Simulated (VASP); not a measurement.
A 71-atom supercell of ZnO (wurtzite) holds Zn vacancy in charge state +1. It is relaxed twice, with the total moment held at 1 and at 3 μB. These are PBE GGA, VASP's PBE PAW potentials (set 64) (plane waves; VASP) values and carry that method's errors. Settings: PREC = Normal, LREAL = Auto, ISYM = 0, NELECT = 635.0, EDIFF = 1E-5, 400 eV cut-off, 1×1×1 Γ-centred mesh, Gaussian smearing of 0.050 eV, potentials Zn O.

The cell is charged, with a uniform compensating background. The supercell is sampled at Γ alone, which is coarse: total energies, pressure and levels can be off, energies of defects by several tenths of an eV.

Task: Which spin state lies lower, and by how much?

Result: Neither can be called lower: the two lie within about 0.01 eV of each other. The energies extrapolated to zero smearing put 3 μB lower, the free energies at the smearing used put 1 μB lower.

The cell is a supercell with a defect, built from ZnO (wurtzite).
